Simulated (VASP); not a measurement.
Computed with PBE GGA with spin-orbit coupling, VASP's PBE PAW potentials (set 64) (plane waves; VASP).

The input files of a VASP run:

File KPOINTS:
```
Automatic mesh
0
Gamma
8 8 5
0 0 0
```

### POSCAR
```
PtTe2
4.0840880
  0.5000000668  -0.8660254234   0.0000000000
  0.5000000668   0.8660254234   0.0000000000
  0.0000000000   0.0000000000   1.3180166905
Te Pt
2 1
Direct
  0.3333330000   0.6666670000   0.2532536972
  0.6666670000   0.3333330000   0.7467463028
  1.0000000000   0.0000000000   0.0000000000
```

INCAR:
```
ISMEAR = 0   # Gaussian
LREAL = .False.   # projection in real space or not
NELM = 100   # most electronic steps
PREC = Accurate
LASPH = .True.
SYSTEM = PtTe2
SIGMA = 0.05   # width (eV)
LMAXMIX = 6
EDIFF = 1E-6
GGA_COMPAT = .False.
ALGO = Normal   # blocked Davidson
MAGMOM = 9*0
LSORBIT = .True.
ENCUT = 400   # plane-wave cut-off (eV)
LCHARG = .False.
GGA = PE   # PBE
LWAVE = .False.
```

**KPOINTS_OPT**
```
k-points along high-symmetry lines
5
Line-mode
Reciprocal
  0.000000   0.000000   0.000000 ! GAMMA
  0.500000   0.000000   0.000000 ! M

  0.500000   0.000000   0.000000 ! M
  0.333333   0.333333   0.000000 ! K

  0.333333   0.333333   0.000000 ! K
  0.000000   0.000000   0.000000 ! GAMMA

  0.000000   0.000000   0.000000 ! GAMMA
  0.000000   0.000000   0.500000 ! A

  0.000000   0.000000   0.500000 ! A
  0.500000   0.000000   0.500000 ! L

  0.500000   0.000000   0.500000 ! L
  0.333333   0.333333   0.500000 ! H

  0.333333   0.333333   0.500000 ! H
  0.000000   0.000000   0.500000 ! A

  0.500000   0.000000   0.500000 ! L
  0.500000   0.000000   0.000000 ! M

  0.333333   0.333333   0.500000 ! H
  0.333333   0.333333   0.000000 ! K
```

POTCAR, in this order: Te Pt (PBE.64 set). Program: vasp_ncl.

Output of the run:

### OSZICAR
```
       N       E                     dE             d eps       ncg     rms          rms(c)
DAV:   1     0.995349810673E+02    0.99535E+02   -0.78001E+03  2408   0.101E+03
DAV:   2    -0.860615459598E+01   -0.10814E+03   -0.10356E+03  3054   0.201E+02
DAV:   3    -0.144054604856E+02   -0.57993E+01   -0.56792E+01  2962   0.469E+01
DAV:   4    -0.145087236506E+02   -0.10326E+00   -0.10314E+00  2892   0.696E+00
DAV:   5    -0.145106443217E+02   -0.19207E-02   -0.19205E-02  2882   0.942E-01    0.135E+01
DAV:   6    -0.142522065577E+02    0.25844E+00   -0.25190E+00  2508   0.157E+01    0.967E+00
DAV:   7    -0.141243537770E+02    0.12785E+00   -0.55319E-01  2448   0.812E+00    0.454E+00
DAV:   8    -0.141110624125E+02    0.13291E-01   -0.75881E-02  2580   0.175E+00    0.153E+00
DAV:   9    -0.141039489513E+02    0.71135E-02   -0.18144E-02  2556   0.140E+00    0.601E-01
DAV:  10    -0.141040128179E+02   -0.63867E-04   -0.26659E-03  2720   0.359E-01    0.217E-01
DAV:  11    -0.141040694488E+02   -0.56631E-04   -0.25728E-04  2570   0.110E-01    0.711E-02
DAV:  12    -0.141040806488E+02   -0.11200E-04   -0.56312E-05  2738   0.443E-02    0.386E-02
DAV:  13    -0.141040767395E+02    0.39092E-05   -0.36511E-06  2592   0.130E-02    0.137E-02
DAV:  14    -0.141040783523E+02   -0.16127E-05   -0.11304E-06  1900   0.745E-03    0.936E-03
DAV:  15    -0.141040787921E+02   -0.43983E-06   -0.43200E-07  1548   0.466E-03
   1 F= -.14104079E+02 E0= -.14103029E+02  d E =-.209963E-02  mag=     0.0000    -0.0000     0.0000
       N       E                     dE             ncg
       N       E                     dE             ncg
```

### OUTCAR
```
------------------------ aborting loop because EDIFF is reached ----------------------------------------
  FORCE on cell =-STRESS in cart. coord.  units (eV):
  Direction    XX          YY          ZZ          XY          YZ          ZX
  --------------------------------------------------------------------------------------
  Total        0.1377341      0.1377341      0.2076503      0.0000000     -0.0000000     -0.0000000
  in kB        2.8380183      2.8380177      4.2786452      0.0000000     -0.0000000     -0.0000000
  external PRESSURE =       3.3182271 kB  Pullay stress =       0.0000000 kB
  volume of cell :       77.76
      direct lattice vectors                 reciprocal lattice vectors
     2.042044273 -3.536924040  0.000000000     0.244852674 -0.141365773  0.000000000
     2.042044273  3.536924040  0.000000000     0.244852674  0.141365773  0.000000000
     0.000000000  0.000000000  5.382896149     0.000000000  0.000000000  0.185773601
  FREE ENERGIE OF THE ION-ELECTRON SYSTEM (eV)
  ---------------------------------------------------
  free  energy   TOTEN  =       -14.1040787921 eV

  energy  without entropy=      -14.1019791667  energy(sigma->0) =      -14.10302898

 Ion:    1  E_soc:     -0.2003344

 Ion:    2  E_soc:     -0.2003344

 Ion:    3  E_soc:     -0.6711192
```
(Selected blocks of OUTCAR.)

The compound is PtTe2 in the 1T layered structure. It was relaxed first, which changed the volume by +6 %.
